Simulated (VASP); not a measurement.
Data:

```yaml
crystal:
  lattice:
    - [0.00000, 2.32100, 2.32100]
    - [2.32100, 0.00000, 2.32100]
    - [2.32100, 2.32100, 0.00000]
  atoms:
    - { symbol: Zr, position: [0.00000, 0.00000, 0.00000] }
    - { symbol: N, position: [0.50000, 0.50000, 0.50000] }
```

Calculation: optB88-vdW, VASP's PBE PAW potentials (set 64) (plane waves; VASP 6.6.1). Run with 520 eV cut-off, 14×14×14 Γ-centred mesh, first-order Methfessel-Paxton smearing of 0.10 eV, potentials Zr_sv N.

Task: Give the stress tensor in GPa (positive for a compressed cell).

Result: 
```
-6.94   0.00   0.00
 0.00  -6.94   0.00
 0.00   0.00  -6.94
```
The pressure is its mean diagonal, -6.94 GPa.

The compound is ZrN in the rock salt structure. This cell is one point of a volume scan, at 1.03 of the reference volume. The electron count is odd and the run is not spin-polarised, which forces a metal.
